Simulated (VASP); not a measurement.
A convergence study with VASP on SnO2 (space group no. 136 when undisturbed): a few settings are varied, all else stays as given below, so the limit is that of these other settings. One atom is moved off its site, so that forces are finite.

```
CELL_PARAMETERS angstrom
      4.72578     0.00000     0.00000
      0.00000     4.72578     0.00000
      0.00000     0.00000     3.18043
ATOMIC_POSITIONS crystal
  Sn 0.00000 0.00000 0.01572
  Sn 0.50000 0.50000 0.50000
  O  0.30700 0.30700 0.00000
  O  0.80700 0.19300 0.50000
  O  0.19300 0.80700 0.50000
  O  0.69300 0.69300 0.00000
```

Level of theory: PBE GGA, VASP's PBE PAW potentials (set 64) (plane waves; VASP 6.6.1). The last row used: 400 eV cut-off, 11×11×16 Γ-centred mesh shifted by (0.5, 0.5, 0.5), Fermi-Dirac smearing of 0.010 eV, potentials Sn_d O.

```tsv
setting	E (eV/atom)	pressure (GPa)	largest force (eV/Å)	irreducible k-points
1×1×2 mesh	-6.2088	9.70	1.240	1
2×2×2 mesh	-6.2639	7.42	1.155	2
2×2×3 mesh	-6.2038	7.90	1.149	4
3×3×4 mesh	-6.1968	8.12	1.146	8
3×3×5 mesh	-6.1961	8.16	1.145	12
4×4×5 mesh	-6.1966	8.22	1.145	18
4×4×6 mesh	-6.1957	8.12	1.145	18
5×5×7 mesh	-6.1955	8.14	1.145	36
6×6×8 mesh	?	?	1.145	48
6×6×9 mesh	-6.1956	8.12	1.145	60
7×7×10 mesh	-6.1957	8.15	1.145	80
8×8×11 mesh	-6.1955	8.11	1.145	120
8×8×12 mesh	-6.1956	8.13	1.145	120
9×9×13 mesh	-6.1956	8.11	1.145	175
10×10×15 mesh	-6.1956	8.12	1.145	240
11×11×16 mesh	-6.1956	8.13	1.145	288
```

**Question.** Some entries are withheld; supply them.

**Answer.** 
- 6×6×8 mesh, E (eV/atom): -6.1954
- 6×6×8 mesh, pressure (GPa): 8.10

Left out are rungs that failed or repeat a setting and relaxations that didn't move; long series are thinned to 24 rows.

The structure is a typed SnO2 crystal (space group no. 136). The cell was not relaxed at this level, it is distorted from the ideal structure.
